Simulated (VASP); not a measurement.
A run of VASP 6.6.1 is set up as follows.

File POSCAR:

```
TePb2Se
1.0
    2.2473629599      1.2975156100      7.3321901294
   -2.2473629599      1.2975156100      7.3321901294
    0.0000000000     -2.5950312196      7.3321901295
Se Te Pb
1 1 2
Direct
    1.0000000000      0.0000000000      0.0000000000
    0.5000000000      0.5000000000      0.5000000000
    0.2554049840      0.2554049840      0.2554049840
    0.7445950160      0.7445950160      0.7445950160
```

Contents of INCAR.step1:

```
PREC = Accurate
ENCUT = 520
ISMEAR = 0
SIGMA = 0.01
LREAL = F
LASPH = T
NELM = 100
NBANDS = 28
GGA = PE
ALGO = Normal
EDIFF = 1E-4
LWAVE = T
LCHARG = F
```

INCAR.step2

```
PREC = Accurate
ENCUT = 520
EDIFF = 1E-6
ISMEAR = 0
SIGMA = 0.01
LREAL = F
LASPH = T
NELM = 100
ALGO = Normal
ISIF = 2
LWAVE = F
LCHARG = F
METAGGA = R2SCAN
LMIXTAU = T
NBANDS = 28
ISTART = 1
```

File KPOINTS:

```
Automatic mesh
0
Gamma
  4 4 4
```

Potentials or basis: VASP PAW PBE potentials, release 64 (Se, Te, Pb_d).

The run is started by

```sh
$ cat potpaw_PBE.64/Se/POTCAR potpaw_PBE.64/Te/POTCAR potpaw_PBE.64/Pb_d/POTCAR > POTCAR
$ cp INCAR.step1 INCAR
$ mpirun -np 1 vasp_std > vasp.out
$ cp INCAR.step2 INCAR
$ mpirun -np 1 vasp_std > vasp.out
```

**Question.** What does it give for the largest force?

**Answer.** 0.038 eV/Å.

**Question.** Predict the band gap on the k mesh.

**Answer.** 0.89 eV, direct.

Forces on the atoms (eV/Å):
```
Se   0.000  0.000  0.000
Te   0.000  0.000  0.000
Pb   0.000  0.000 -0.038
Pb   0.000  0.000  0.038
```

Caveat: the PAW data sets were made with another functional, which shifts forces and pressure a little; spin-orbit coupling is left out, which as a rule narrows the gap of such compounds by several tenths of an eV. A k mesh can miss the band edges.

The r2SCAN single point behind this (4 atoms in its input) took 5.2 min on one MPI rank of AMD EPYC 9R45 (Zen 5). The host was shared with other jobs, which can slow a run.
